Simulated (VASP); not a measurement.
# Zn3PbN (Pm-3m) in VASP: further runs

The runs below take Zn3PbN through relaxation of cell and atoms, single point, with PBE.

All numbers are computed with VASP 6.6.1; they aren't measurements. Logs are shortened: lines on timing, memory, paths and dates and some standing lists are left out, and cuts for length are marked.

## (1) The crystal as given

Symmetry: Pm-3m, No. 221, cubic system. The conventional cell has a = 4.093 Å, b = 4.093 Å, c = 4.093 Å, α = 90.00°, β = 90.00°, γ = 90.00°. Zn (site symmetry 4/mmm) has 2 Pb at 2.05 Å as nearest neighbours. Pb (site symmetry m-3m) has 6 Zn at 2.05 Å as nearest neighbours. N (site symmetry m-3m) is surrounded by 12 Zn at 2.89 Å.

The cell comes from a database or a generator and needn't be the stable form of this composition.

## (2) Relaxation of cell and atoms, PBE

The input, INCAR:

```
SYSTEM = Zn3PbN
PREC = Accurate
ENCUT = 600
EDIFF = 1E-6
ISMEAR = 0
SIGMA = 0.1
LREAL = .False.
LASPH = .True.
NELM = 100
ALGO = Normal
ISIF = 3
LWAVE = .False.
LCHARG = .False.
GGA = PE
IBRION = 2
NSW = 100
EDIFFG = -0.05
```

The input, KPOINTS:

```
regular mesh
0
Gamma
  6 6 6
  0 0 0
```

The input, POSCAR:

```
Zn3PbN
1.0
    4.0930295302      0.0000000000      0.0000000000
    0.0000000000      4.0930295302      0.0000000000
    0.0000000000      0.0000000000      4.0930295302
Zn Pb N
3 1 1
Direct
    0.0000000000      0.5000000000      0.5000000000
    0.5000000000      0.0000000000      0.5000000000
    0.5000000000      0.5000000000      0.0000000000
    0.5000000000      0.5000000000      0.5000000000
    0.0000000000      0.0000000000      0.0000000000
```

Potentials or basis: VASP PAW PBE potentials, release 64 (Zn, Pb_d, N).

On the command line:

```
$ cat potpaw_PBE.64/Zn/POTCAR potpaw_PBE.64/Pb_d/POTCAR potpaw_PBE.64/N/POTCAR > POTCAR
$ mpirun -np 1 vasp_std > vasp.out
```

OUTCAR:

```text
SYSTEM = Zn3PbN
   PREC = Accurate
   ENCUT = 600
   EDIFF = 1E-6
   ISMEAR = 0
   LREAL = .False.
   LASPH = .True.
   NELM = 100
   ISIF = 3
   GGA = PE
   IBRION = 2
   NSW = 100
   EDIFFG = -0.05

 ion  position               nearest neighbor table
   1  0.000  0.500  0.500-   4 2.05   4 2.05   2 2.89   3 2.89   2 2.89   2 2.89   3 2.89   3 2.89
                             3 2.89   2 2.89
   2  0.500  0.000  0.500-   4 2.05   4 2.05   1 2.89   3 2.89   1 2.89   3 2.89   3 2.89   3 2.89
                             1 2.89   1 2.89
   3  0.500  0.500  0.000-   4 2.05   4 2.05   1 2.89   1 2.89   2 2.89   2 2.89   2 2.89   2 2.89
                             1 2.89   1 2.89
   4  0.500  0.500  0.500-   1 2.05   2 2.05   3 2.05   3 2.05   2 2.05   1 2.05
   5  0.000  0.000  0.000-

  LATTYP: Found a simple cubic cell.
 ALAT       =     4.0930295302

  Lattice vectors:

 A1 = (   4.0930295302,   0.0000000000,   0.0000000000)
 A2 = (   0.0000000000,   4.0930295302,   0.0000000000)
 A3 = (   0.0000000000,   0.0000000000,   4.0930295302)

Analysis of symmetry for initial positions (statically):
=====================================================================
 Subroutine PRICEL returns:
 Original cell was already a primitive cell.

 Routine SETGRP: Setting up the symmetry group for a
 simple cubic supercell.

 Subroutine GETGRP returns: Found 48 space group operations
 (whereof 48 operations were pure point group operations)
 out of a pool of 48 trial point group operations.

The static configuration has the point symmetry O_h .

Analysis of symmetry for dynamics (positions and initial velocities):
=====================================================================
 Subroutine PRICEL returns:
 Original cell was already a primitive cell.

 Routine SETGRP: Setting up the symmetry group for a
 simple cubic supercell.

 Subroutine GETGRP returns: Found 48 space group operations
 (whereof 48 operations were pure point group operations)
 out of a pool of 48 trial point group operations.

The dynamic configuration has the point symmetry O_h .

 Subroutine INISYM returns: Found 48 space group operations
 (whereof 48 operations are pure point group operations),
 and found     1 'primitive' translations

----------------------------------------------------------------------------------------

                                     Primitive cell

  volume of cell :      68.5701

  direct lattice vectors                    reciprocal lattice vectors
     4.093029530  0.000000000  0.000000000     0.244317807  0.000000000  0.000000000
     0.000000000  4.093029530  0.000000000     0.000000000  0.244317807  0.000000000
     0.000000000  0.000000000  4.093029530     0.000000000  0.000000000  0.244317807

  length of vectors
     4.093029530  4.093029530  4.093029530     0.244317807  0.244317807  0.244317807

  position of ions in fractional coordinates (direct lattice)
     0.000000000  0.500000000  0.500000000
     0.500000000  0.000000000  0.500000000
     0.500000000  0.500000000  0.000000000
     0.500000000  0.500000000  0.500000000
     0.000000000  0.000000000  0.000000000

  ion indices of the primitive-cell ions
   primitive index   ion index
                 1           1
                 2           2
                 3           3
                 4           4
                 5           5

----------------------------------------------------------------------------------------

 KPOINTS: regular mesh

Automatic generation of k-mesh.
 Grid dimensions read from file:
 generate k-points for:    6    6    6

 Generating k-lattice:

  Cartesian coordinates                     Fractional coordinates (reciprocal lattice)
     0.040719635  0.000000000  0.000000000     0.166666667  0.000000000  0.000000000
     0.000000000  0.040719635  0.000000000     0.000000000  0.166666667  0.000000000
     0.000000000  0.000000000  0.040719635     0.000000000  0.000000000  0.166666667

  Length of vectors
     0.040719635  0.040719635  0.040719635

  Shift w.r.t. Gamma in fractional coordinates (k-lattice)
     0.000000000  0.000000000  0.000000000

 Subroutine IBZKPT returns following result:
 ===========================================

 Found     20 irreducible k-points:

 Following reciprocal coordinates:
            Coordinates               Weight
  0.000000  0.000000  0.000000      1.000000
  0.166667  0.000000  0.000000      6.000000
  0.333333  0.000000  0.000000      6.000000
  0.500000  0.000000  0.000000      3.000000
  0.166667  0.166667  0.000000     12.000000
  0.333333  0.166667  0.000000     24.000000
[... 12 lines left out ...]
  0.500000  0.500000  0.333333      6.000000
  0.500000  0.500000  0.500000      1.000000
   k-points           NKPTS =     20   k-points in BZ     NKDIM =     20   number of bands    NBANDS=     33
   number of dos      NEDOS =    301   number of ions     NIONS =      5
   total plane-waves  NPLWV =  46656
   dimension x,y,z NGX =    36 NGY =   36 NGZ =   36
   dimension x,y,z NGXF=    72 NGYF=   72 NGZF=   72
   ions per type =               3   1   1
   NGX,Y,Z   is equivalent  to a cutoff of  14.62, 14.62, 14.62 a.u.
   NGXF,Y,Z  is equivalent  to a cutoff of  29.24, 29.24, 29.24 a.u.
 SYSTEM =  Zn3PbN
   PREC   = accura    normal or accurate (medium, high low for compatibility)
   ISTART =      0    job   : 0-new  1-cont  2-samecut
   ICHARG =      2    charge: 1-file 2-atom 10-const
   ISPIN  =      1    spin polarized calculation?
   LNONCOLLINEAR =      F non collinear calculations
   LSORBIT =      F    spin-orbit coupling
   LASPH  =      T    aspherical Exc in radial PAW
   ENCUT  =  600.0 eV  44.10 Ry    6.64 a.u.   8.17  8.17  8.17*2*pi/ulx,y,z
   NELM   =    100;   NELMIN=  2; NELMDL= -5     # of ELM steps
   EDIFF  = 0.1E-05   stopping-criterion for ELM
   LREAL  =      F    real-space projection
   EDIFFG = -.5E-01   stopping-criterion for IOM
   NSW    =    100    number of steps for IOM
   IBRION =      2    ionic relax: 0-MD 1-quasi-New 2-CG
   NFREE  =      1    steps in history (QN), initial steepest desc. (CG)
   ISIF   =      3    stress and relaxation
   ISYM   =      2    0-nonsym 1-usesym 2-fastsym
   POTIM  = 0.5000    time-step for ionic-motion
   TEBEG  =    0.0;   TEEND  =   0.0 temperature during run
   PSTRESS=    0.0 pullay stress
   NELECT =      55.0000    total number of electrons
   NUPDOWN=      -1.0000    fix difference up-down
   EMIN   =  10.00;   EMAX   =-10.00  energy-range for DOS
   EFERMI =   0.00;   METHOD = LEGACY
   ISMEAR =     0;   SIGMA  =   0.10  broadening in eV -4-tet -1-fermi 0-gaus
   EFERMI_NEDOS =   21; number of points for ismear=-14 and -15
   IALGO  =     38    algorithm
   IMIX   =      4    mixing-type and parameters
     AMIX     =   0.40;   BMIX     =  1.00
     AMIX_MAG =   1.60;   BMIX_MAG =  1.00
  volume/ion in A,a.u.               =      13.71        92.55
  Fermi-wavevector in a.u.,A,eV,Ry     =   1.521076  2.874416 31.479412  2.313672
  Thomas-Fermi vector in A             =   2.629840
   LORBIT       =      0    0 simple, 1 ext, 2 COOP (PROOUT), +10 PAW based schemes
   GGA     = PE    functional components
   LHFCALC =     F    Hartree Fock is set to
   AEXX    =    0.0000 exact exchange contribution
   IVDW    =     0    specifies the selected vdW correction
   LEPSILON=     F    determine dielectric tensor
   LRPA    =     F    only Hartree local field effects (RPA)
 conjugate gradient relaxation of ions
 non-spin polarized calculation
 Gauss-broadening in eV      SIGMA  =   0.10
  energy-cutoff  :      600.00
  volume of cell :       68.57
 maximum number of plane-waves:      2320
 NGX is ok and might be reduce to    36
   NGX = 17   NGY = 17   NGZ = 17

--------------------------------------- Ionic step        1  -------------------------------------------

 number of electron      54.9999949 magnetization

 Free energy of the ion-electron system (eV)
  ---------------------------------------------------
  ext. energy  EPLUGINS =         0.00000000
  ---------------------------------------------------
  free energy    TOTEN  =         5.44078074 eV

  energy without entropy =        5.46835013  energy(sigma->0) =        5.45456544

 E-fermi :   6.3577     XC(G=0): -11.8864

 val. band max:        6.3548181517   @ k =   0.3333   0.1667   0.0000
 cond. band min:       6.3970838453   @ k =   0.1667   0.0000   0.0000
 fundamental gap:      0.0422656935
 Fermi energy:         6.3577418298

 k-point     1 :       0.0000    0.0000    0.0000
  band No.  band energies     occupation
      1     -14.7547      2.00000
      2     -14.7547      2.00000
      3     -13.6413      2.00000
      4     -13.6413      2.00000
      5     -13.6413      2.00000
      6      -9.6527      2.00000
[... 25 lines left out ...]
     32      12.3875      0.00000
[... 1549 lines left out ...]
 POSITION                                       TOTAL-FORCE (eV/Angst)
 -----------------------------------------------------------------------------------
      0.00000      2.61433      2.61433         0.000000      0.000000      0.000000
      2.61433      0.00000      2.61433         0.000000      0.000000      0.000000
      2.61433      2.61433     -0.00000        -0.000000      0.000000      0.000000
      2.61433      2.61433      2.61433         0.000000      0.000000      0.000000
      0.00000      0.00000      0.00000        -0.000000      0.000000      0.000000
 -----------------------------------------------------------------------------------
    total drift:                                0.000000      0.000000      0.000000

  FREE ENERGIE OF THE ION-ELECTRON SYSTEM (eV)
  ---------------------------------------------------
  free  energy   TOTEN  =        -6.5186026028 eV

  energy  without entropy=       -6.4473364615  energy(sigma->0) =       -6.48296953

--------------------------------------- Ionic step        5  -------------------------------------------

 number of electron      55.0000074 magnetization

 Free energy of the ion-electron system (eV)
  ---------------------------------------------------
  ext. energy  EPLUGINS =         0.00000000
  ---------------------------------------------------
  free energy    TOTEN  =        -6.53319449 eV

  energy without entropy =       -6.46507666  energy(sigma->0) =       -6.49913557

 E-fermi :   0.7798     XC(G=0):  -8.4487

 val. band max:        0.7749541199   @ k =   0.5000   0.3333   0.1667
 cond. band min:       0.7856521855   @ k =   0.5000   0.1667   0.1667
 fundamental gap:      0.0106980656
 Fermi energy:         0.7797749389

 k-point     1 :       0.0000    0.0000    0.0000
  band No.  band energies     occupation
      1     -16.5372      2.00000
      2     -16.5372      2.00000
      3     -16.3135      2.00000
      4     -16.3135      2.00000
      5     -16.3135      2.00000
      6     -10.5528      2.00000
[... 25 lines left out ...]
     32       5.7368      0.00000
[... 696 lines left out ...]
 VOLUME and BASIS-vectors are now :
 -----------------------------------------------------------------------------
  energy-cutoff  :      600.00
  volume of cell :      138.48
      direct lattice vectors                 reciprocal lattice vectors
     5.173580128  0.000000000 -0.000000000     0.193289748  0.000000000 -0.000000000
    -0.000000000  5.173580128  0.000000000     0.000000000  0.193289748  0.000000000
     0.000000000  0.000000000  5.173580128     0.000000000  0.000000000  0.193289748

 POSITION                                       TOTAL-FORCE (eV/Angst)
 -----------------------------------------------------------------------------------
      0.00000      2.58679      2.58679         0.000000      0.000000      0.000000
      2.58679      0.00000      2.58679         0.000000      0.000000      0.000000
      2.58679      2.58679     -0.00000        -0.000000      0.000000      0.000000
      2.58679      2.58679      2.58679         0.000000      0.000000      0.000000
      0.00000      0.00000      0.00000        -0.000000      0.000000      0.000000
 -----------------------------------------------------------------------------------
    total drift:                                0.000000      0.000000      0.000000

  FREE ENERGIE OF THE ION-ELECTRON SYSTEM (eV)
  ---------------------------------------------------
  free  energy   TOTEN  =        -6.5331944888 eV

  energy  without entropy=       -6.4650766562  energy(sigma->0) =       -6.49913557

 reached required accuracy - stopping structural energy minimisation
```

It took 5.2 min on 1 thread of Intel Xeon Platinum 8175M at 2.50GHz (Skylake/Cascade Lake), shared host; peak memory 0.24 GiB.

Results:

```yaml
Free_energy: -6.5332 eV
Relaxed_volume: 27.70 Å³/atom
Relaxed_cell: a = 5.174 Å, b = 5.174 Å, c = 5.174 Å, α = 90.00°, β = 90.00°, γ = 90.00°
Space_group_after_relaxing_to_0.05_Å: Pm-3m (No. 221)
Energy_gained_by_relaxing: 2394.8 meV/atom
Ionic_steps: 5
Pressure_after_relaxing: -0.1 GPa
Band_gap_on_the_k_mesh: none (metal or under the smearing width)
```

The path:
```
step  energy change (eV)  largest force (eV/Å)  pressure (GPa)  volume (Å³)
   1              0.0000                0.0000          111.36        68.57
   2            -10.2115                0.0000           -5.50       213.34
   3            -11.9308                0.0000            1.91       130.32
   4            -11.9594                0.0000           -0.93       142.95
   5            -11.9740                0.0000           -0.10       138.48
```

Final structure:
```
CELL_PARAMETERS angstrom
5.17358 0.00000 0.00000
0.00000 5.17358 0.00000
0.00000 0.00000 5.17358
ATOMIC_POSITIONS crystal
Zn 0.00000 0.50000 0.50000
Zn 0.50000 0.00000 0.50000
Zn 0.50000 0.50000 0.00000
Pb 0.50000 0.50000 0.50000
N 0.00000 0.00000 0.00000
```

Caveat: the volume moved by over 15 % at a fixed basis, so the end points are rough; the relaxation stopped at a loose force limit of 0.05 eV/Å, so its end isn't a converged minimum. The run has no spin-orbit coupling, so splittings on Pb are missing.

## (3) Single point, PBE

The input, INCAR:

```
PREC = Accurate
ENCUT = 520
EDIFF = 1E-7
ISMEAR = 0
SIGMA = 0.1
LREAL = F
LASPH = T
NELM = 100
ALGO = Normal
ISIF = 2
LWAVE = F
LCHARG = F
GGA = PE
NBANDS = 36
```

The input, KPOINTS:

```
Automatic mesh
0
Gamma
  4 4 4
```

POSCAR is that of step 2.

Potentials or basis: VASP PAW PBE potentials, release 64 (Zn, Pb_d, N).

On the command line:

```
$ cat potpaw_PBE.64/Zn/POTCAR potpaw_PBE.64/Pb_d/POTCAR potpaw_PBE.64/N/POTCAR > POTCAR
$ mpirun -np 1 vasp_std > vasp.out
```

Run time: 35 s. Hardware: 1 thread of Intel Xeon Platinum 8175M at 2.50GHz (Skylake/Cascade Lake), shared host; peak memory 0.18 GiB.

Results (log left out):

| Property | Result |
| --- | --- |
| Free energy | 5.5071 eV |
| Pressure | 111.5 GPa |
| Band gap on the k mesh | none (metal or under the smearing width) |

Levels at points of the mesh, in eV from the Fermi level:
| k point | band 25 | band 26 | band 27 | band 28 | band 29 | band 30 | band 31 | band 32 |
| --- | --- | --- | --- | --- | --- | --- | --- | --- |
| (0.00, 0.00, 0.00) | -4.29 | 0.28 | 0.28 | 0.28 | 1.04 | 1.04 | 4.35 | 6.14 |
| (0.50, 0.00, 0.00) | -2.50 | -0.98 | -0.92 | -0.92 | 2.18 | 3.11 | 5.07 | 5.76 |
| (0.50, 0.50, 0.00) | -1.01 | -0.42 | 0.24 | 0.33 | 0.33 | 3.05 | 4.23 | 4.23 |
| (0.50, 0.50, 0.50) | -4.59 | -3.13 | -3.13 | -3.13 | 3.96 | 3.96 | 3.96 | 9.49 |

Caveat: the k mesh is coarse (spacing up to 0.38 Å⁻¹), so the values aren't converged; the pressure on the cell as given is tens of GPa. Spin-orbit coupling is left out, which matters for the levels of Pb.
